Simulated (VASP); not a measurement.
# PF₃: training a force field on the fly along a reaction coordinate

PF₃, molecule in box, 4 atoms in the cell. PBE, machine-learned force field trained on the fly; PAW potentials F, P (PBE set).

## Input

INCAR.step1:
```
SYSTEM = PF3
ALGO     = Fast           ! electronic algorithm
ANDERSEN_PROB= 0.1          
EDIFF    = 1E-5           ! SCF threshold, eV
ENCUT    = 400            ! plane-wave cutoff, eV
IBRION   = 0              ! ionic algorithm
INCREM   = 0.0          
ISIF     = 2              ! what is computed and relaxed
ISMEAR   = 0              ! smearing method
ISYM     = 0            
LCHARG   = .FALSE.        ! write CHGCAR
LREAL    = .FALSE.        ! projectors in reciprocal space
LWAVE    = .FALSE.        ! write WAVECAR
MDALGO   = 1            
ML_CTIFOR= 1E-6         
ML_ICRITERIA= 0            
ML_LMLFF = .TRUE.       
ML_MODE  = train        
ML_NMDINT= 1            
ML_WTSIF = 1E-10        
NELM     = 100            ! most SCF steps
NELMIN   = 4            
NSW      = 160            ! ionic steps
POTIM    = 0.7            ! step
PREC     = Normal         ! precision mode
RANDOM_SEED= 987893 0 0   
SIGMA    = 0.05           ! smearing width, eV
TEBEG    = 300           
```

INCAR.step2, as INCAR.step1 but for:
```
- INCREM = 0.0
- ML_CTIFOR = 1E-6
- ML_ICRITERIA = 0
- ML_NMDINT = 1
- NSW = 160
- RANDOM_SEED = 987893 0 0
- TEBEG = 300
+ INCREM = 0.0004256862
+ ML_CTIFOR = 0.02
+ ML_NMDINT = 2
+ NSW = 4000
+ RANDOM_SEED = 150674 0 0
+ TEBEG = 390
```

INCAR.step3, as INCAR.step2 but for:
```
- INCREM = 0.0004256862
- RANDOM_SEED = 150674 0 0
+ INCREM = -0.0004256862
+ RANDOM_SEED = 320738 0 0
```

INCAR.step4:
```
SYSTEM = PF3
ALGO     = Fast           ! electronic algorithm
EDIFF    = 1E-5           ! SCF threshold, eV
ENCUT    = 400            ! plane-wave cutoff, eV
ISMEAR   = 0              ! smearing method
ISYM     = 0            
LCHARG   = .FALSE.        ! write CHGCAR
LREAL    = .FALSE.        ! projectors in reciprocal space
LWAVE    = .FALSE.        ! write WAVECAR
ML_LMLFF = .TRUE.       
ML_MODE  = refit        
NELM     = 100            ! most SCF steps
NELMIN   = 4            
PREC     = Normal         ! precision mode
SIGMA    = 0.05           ! smearing width, eV
```

INCAR.step5:
```
SYSTEM = PF3
ANDERSEN_PROB= 0.014        
ENCUT    = 400            ! plane-wave cutoff, eV
IBRION   = 0              ! ionic algorithm
INCREM   = 0.00047298467
ISIF     = 2              ! what is computed and relaxed
ISMEAR   = 0              ! smearing method
ISYM     = 0            
LBLUEOUT = .TRUE.       
LCHARG   = .FALSE.        ! write CHGCAR
LWAVE    = .FALSE.        ! write WAVECAR
MDALGO   = 1            
ML_LMLFF = .TRUE.       
ML_MODE  = run          
ML_OUTBLOCK= 10           
NSW      = 3600           ! ionic steps
NWRITE   = 0            
POTIM    = 0.7            ! step
PREC     = Normal         ! precision mode
RANDOM_SEED= 770986 0 0   
SIGMA    = 0.05           ! smearing width, eV
TEBEG    = 300           
```

INCAR.step6:
```
SYSTEM = PF3
ENCUT    = 400            ! plane-wave cutoff, eV
IBRION   = -1             ! ionic algorithm
ISMEAR   = 0              ! smearing method
ISYM     = 0            
LCHARG   = .FALSE.        ! write CHGCAR
LWAVE    = .FALSE.        ! write WAVECAR
ML_LMLFF = .TRUE.       
ML_MODE  = run          
NSW      = 0              ! ionic steps
NWRITE   = 2            
PREC     = Normal         ! precision mode
SIGMA    = 0.05           ! smearing width, eV
```

INCAR.step7:
```
SYSTEM = PF3
ALGO     = Fast           ! electronic algorithm
EDIFF    = 1E-5           ! SCF threshold, eV
ENCUT    = 400            ! plane-wave cutoff, eV
ISMEAR   = 0              ! smearing method
ISYM     = 0            
LCHARG   = .FALSE.        ! write CHGCAR
LREAL    = .FALSE.        ! projectors in reciprocal space
LWAVE    = .FALSE.        ! write WAVECAR
NELM     = 100            ! most SCF steps
NELMIN   = 4            
PREC     = Normal         ! precision mode
SIGMA    = 0.05           ! smearing width, eV
```

KPOINTS:
```
k-points
0
Gamma
  1 1 1
```

ICONST:
```
T 1 2 3 4 0
```

POSCAR.step1:
```
PF3
1.0
    8.0000000000      0.0000000000      0.0000000000
    0.0000000000      8.0000000000      0.0000000000
    0.0000000000      0.0000000000      8.0000000000
F P
3 1
Direct
    0.6185187500      0.3953062500      0.6002812500
    0.3814812500      0.3911437500      0.4238562500
    0.5798437500      0.6088562500      0.3997187500
    0.4770312500      0.5175312500      0.5400062400
```

POSCAR.step6:
```
PF3
   1.00000000000000
     8.0000000000000000    0.0000000000000000    0.0000000000000000
     0.0000000000000000    8.0000000000000000    0.0000000000000000
     0.0000000000000000    0.0000000000000000    8.0000000000000000
  F               P
     3     1
Direct
  0.6619384400    0.4592845600    0.6023726000
  0.3899452600    0.3477116900    0.4718116200
  0.5198085200    0.5913229800    0.3534075600
  0.4820310300    0.5156832400    0.5377150400
```

POSCAR.step8:
```
PF3
   1.00000000000000
     8.0000000000000000    0.0000000000000000    0.0000000000000000
     0.0000000000000000    8.0000000000000000    0.0000000000000000
     0.0000000000000000    0.0000000000000000    8.0000000000000000
  F               P
     3     1
Direct
  0.6378878900    0.5691344500    0.6494836600
  0.3801289500    0.3346732800    0.3996232200
  0.5071809000    0.5987311300    0.3953162800
  0.5105485600    0.4517598000    0.5273914600
```

Commands (each step's output is kept before the next begins):
```
cat potpaw_PBE.64/F/POTCAR potpaw_PBE.64/P/POTCAR > POTCAR
cp INCAR.step1 INCAR
cp POSCAR.step1 POSCAR
mpirun -np 4 vasp_gam > vasp.out
cp ML_ABN ../ML_AB
cp CONTCAR POSCAR
cp ../ML_AB ML_AB
cp INCAR.step2 INCAR
mpirun -np 4 vasp_gam > vasp.out
cp ML_ABN ../ML_AB
cp CONTCAR POSCAR
cp ../ML_AB ML_AB
cp INCAR.step3 INCAR
mpirun -np 4 vasp_gam > vasp.out
cp ML_ABN ../ML_AB
cp CONTCAR POSCAR
cp ../ML_AB ML_AB
cp INCAR.step4 INCAR
mpirun -np 4 vasp_gam > vasp.out
cp ML_FFN ../ML_FF
cp ../ML_FF ML_FF
cp INCAR.step5 INCAR
mpirun -np 4 vasp_gam > vasp.out
cp XDATCAR ../XDATCAR.path
# POSCAR: frame 29 of ../XDATCAR.path
cp INCAR.step6 INCAR
cp POSCAR.step6 POSCAR
mpirun -np 4 vasp_gam > vasp.out
rm ML_AB
# POSCAR: frame 29 of ../XDATCAR.path
cp INCAR.step7 INCAR
mpirun -np 4 vasp_gam > vasp.out
# POSCAR: frame 180 of ../XDATCAR.path
cp INCAR.step6 INCAR
cp POSCAR.step8 POSCAR
mpirun -np 4 vasp_gam > vasp.out
# POSCAR: frame 180 of ../XDATCAR.path
cp INCAR.step7 INCAR
mpirun -np 4 vasp_gam > vasp.out
```

## Result

- Force error of the fit (eV/Å): 0.114
- Energy error of the fit (eV/atom): 0.0189
- DFT steps: 830
- Barrier of the first pass (eV): 1.77

The training runs are MD at 300 to 390 K, 5.7 ps in all.

Reaction coordinate: out-of-plane angle of P4.

Between a frame near the start and one halfway, the force field gives 1.746 eV and DFT 1.848 eV.

So the force field is off by 0.10 eV there.

ICONST:
```
T 1 2 3 4 0
```

ML_LOGFILE.step1:
```
# STATUS This line describes the overall status of each step.
# STATUS
# STATUS nstep ..... MD time step or input structure counter
# STATUS state ..... One-word description of step action
# STATUS             - "accurate"  (1) : Errors are low, force field is used
# STATUS             - "threshold" (2) : Errors exceeded threshold, structure is sampled from ab initio
# STATUS             - "learning"  (3) : Stored configurations are used for training force field
# STATUS             - "critical"  (4) : Errors are high, ab initio sampling and learning is enforced
# STATUS             - "predict"   (5) : Force field is used in prediction mode only, no error checking
# STATUS             - "predfast"  (6) : Prediction mode only, no error checking, no error estimates
# STATUS             - "interval"  (7) : Errors exceeded threshold, but too close to last sampling (ML_NMDINT)
# STATUS is ........ Integer representation of above one-word description (integer in parenthesis)
# STATUS doabin .... Perform ab initio calculation (T/F)
# STATUS iff ....... Force field available (T/F, False after startup hints to possible convergence problems)
[... 34 lines left out ...]
BEEF                  157   4.14345452E-06   1.47610003E-03   7.10942871E-04   1.00000000E-06   2.20267624E-01   1.53227045E-01
BEEF                  158   4.00846765E-06   1.28403392E-03   6.45608797E-04   1.00000000E-06   2.15892753E-01   1.50042715E-01
BEEF                  159   4.01621315E-06   1.15388980E-03   6.00928695E-04   1.00000000E-06   2.21127868E-01   1.53647695E-01
BEEF                  160   3.86996082E-06   1.03431132E-03   5.59806897E-04   1.00000000E-06   2.16893311E-01   1.50540025E-01
ERR                   157   6.82394434E-05   8.17764511E-03   7.26950559E+00
ERR                   158   6.74853669E-05   8.13878828E-03   7.35710694E+00
ERR                   159   6.85990983E-05   8.29882654E-03   7.34262904E+00
ERR                   160   6.79254309E-05   8.23298873E-03   7.35803074E+00
```

ML_LOGFILE.step2:
```
# STATUS This line describes the overall status of each step.
# STATUS
# STATUS nstep ..... MD time step or input structure counter
# STATUS state ..... One-word description of step action
# STATUS             - "accurate"  (1) : Errors are low, force field is used
# STATUS             - "threshold" (2) : Errors exceeded threshold, structure is sampled from ab initio
# STATUS             - "learning"  (3) : Stored configurations are used for training force field
# STATUS             - "critical"  (4) : Errors are high, ab initio sampling and learning is enforced
# STATUS             - "predict"   (5) : Force field is used in prediction mode only, no error checking
# STATUS             - "predfast"  (6) : Prediction mode only, no error checking, no error estimates
# STATUS             - "interval"  (7) : Errors exceeded threshold, but too close to last sampling (ML_NMDINT)
# STATUS is ........ Integer representation of above one-word description (integer in parenthesis)
# STATUS doabin .... Perform ab initio calculation (T/F)
# STATUS iff ....... Force field available (T/F, False after startup hints to possible convergence problems)
[... 34 lines left out ...]
BEEF                 3997   3.03949051E-05   2.69031856E-03   1.28376777E-03   2.97766462E-03   8.36926197E-02   5.07081854E-02
BEEF                 3998   3.04420463E-05   2.70760922E-03   1.29101029E-03   2.97766462E-03   8.35737170E-02   5.06445821E-02
BEEF                 3999   3.04654474E-05   2.72309940E-03   1.29789198E-03   2.97766462E-03   8.34723663E-02   5.05898600E-02
BEEF                 4000   3.02721614E-05   2.59002226E-03   1.22590749E-03   2.95675736E-03   8.37085537E-02   5.06205057E-02
ERR                  3703   3.36368446E-04   9.71789150E-03   7.48274982E+00
ERR                  3713   3.41683791E-04   9.70880541E-03   7.47559283E+00
ERR                  3856   3.33566766E-04   9.73160131E-03   7.46201152E+00
ERR                  4000   3.36152846E-04   9.81627708E-03   7.42306589E+00
```

ML_LOGFILE.step3:
```
# STATUS This line describes the overall status of each step.
# STATUS
# STATUS nstep ..... MD time step or input structure counter
# STATUS state ..... One-word description of step action
# STATUS             - "accurate"  (1) : Errors are low, force field is used
# STATUS             - "threshold" (2) : Errors exceeded threshold, structure is sampled from ab initio
# STATUS             - "learning"  (3) : Stored configurations are used for training force field
# STATUS             - "critical"  (4) : Errors are high, ab initio sampling and learning is enforced
# STATUS             - "predict"   (5) : Force field is used in prediction mode only, no error checking
# STATUS             - "predfast"  (6) : Prediction mode only, no error checking, no error estimates
# STATUS             - "interval"  (7) : Errors exceeded threshold, but too close to last sampling (ML_NMDINT)
# STATUS is ........ Integer representation of above one-word description (integer in parenthesis)
# STATUS doabin .... Perform ab initio calculation (T/F)
# STATUS iff ....... Force field available (T/F, False after startup hints to possible convergence problems)
[... 30 lines left out ...]
SPRSC                   0       822       822 F        166       163 P         60        59
SPRSC                1544       827       827 F        174       167 P         64        60
BEEF                 3997   2.81144081E-05   2.52424252E-03   1.24459244E-03   2.00000000E-02   9.04437582E-02   5.32063120E-02
BEEF                 3998   2.81055512E-05   2.53948802E-03   1.24289839E-03   2.00000000E-02   9.05805577E-02   5.33751926E-02
BEEF                 3999   2.80901863E-05   2.56065798E-03   1.24441535E-03   2.00000000E-02   9.07193964E-02   5.35429371E-02
BEEF                 4000   2.80556040E-05   2.58807079E-03   1.24912048E-03   2.00000000E-02   9.08573812E-02   5.37074433E-02
ERR                     0   3.17858125E-04   9.84991119E-03   7.48856338E+00
ERR                  1544   4.18700156E-04   1.01697747E-02   7.65386904E+00
```

ML_LOGFILE.step4:
```
# STATUS This line describes the overall status of each step.
# STATUS
# STATUS nstep ..... MD time step or input structure counter
# STATUS state ..... One-word description of step action
# STATUS             - "accurate"  (1) : Errors are low, force field is used
# STATUS             - "threshold" (2) : Errors exceeded threshold, structure is sampled from ab initio
# STATUS             - "learning"  (3) : Stored configurations are used for training force field
# STATUS             - "critical"  (4) : Errors are high, ab initio sampling and learning is enforced
# STATUS             - "predict"   (5) : Force field is used in prediction mode only, no error checking
# STATUS             - "predfast"  (6) : Prediction mode only, no error checking, no error estimates
# STATUS             - "interval"  (7) : Errors exceeded threshold, but too close to last sampling (ML_NMDINT)
# STATUS is ........ Integer representation of above one-word description (integer in parenthesis)
# STATUS doabin .... Perform ab initio calculation (T/F)
# STATUS iff ....... Force field available (T/F, False after startup hints to possible convergence problems)
[... 19 lines left out ...]
# BEEF bee_max_stress ... Bayesian error estimate of stresses (max) (kB)
# BEEF bee_ave_stress ... Bayesian error estimate of stresses (average) (kB)
# BEEF              nstep       bee_energy    bee_max_force    bee_ave_force        threshold   bee_max_stress   bee_ave_stress
# BEEF                  2                3                4                5                6                7                8
# SPRSC This line shows the results of sparsification regarding the number
# SPRSC of reference structures and local reference configurations.
# SPRSC
STATUS                  0  learning  3      T      F         0         0
STATUS                  1  accurate  1      F      T         1         1
SPRSC                   0       827       827 F        167       167 P         60        60
ERR                     0   1.88812268E-02   1.14382226E-01   9.41544419E-01
```

Limits: the refit leaves out ML_WTSIF, which the training sets, so it also fits the stress of the vacuum and its force errors grow; set it there too.

VASP 6.6.1 took 1212 s on 4 cores (Intel Xeon Platinum 8259CL @ 2.50GHz (Skylake/Cascade Lake)), a shared host.
